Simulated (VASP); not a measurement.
Energy against volume of HgSe (zinc blende). Computed with AM05 GGA, VASP's PBE PAW potentials (set 64) (plane waves; VASP). Numerical set-up: 520 eV cut-off, 10×10×10 Γ-centred mesh, first-order Methfessel-Paxton smearing of 0.10 eV, potentials Hg Se.

| V (Å³/atom) | E (eV/atom) |
|---|---|
| 28.440 | -2.14725 |
| 29.320 | -2.15163 |
| 30.199 | -2.14806 |
| 31.079 | -2.13786 |

### Question
Fit these four points and predict the energy of the run at 27.560 Å³/atom.

### Answer
A cubic in V^(−2/3), the third-order Birch-Murnaghan form, passes through the four points with V0 = 29.34 Å³/atom and B0 = 48 GPa, and gives -2.1333 eV/atom there. The run gave -2.1333 eV/atom, +0.0 meV/atom from the fit; all five points give B0 = 48 GPa.

The compound is HgSe in the zinc blende structure. It was relaxed first.
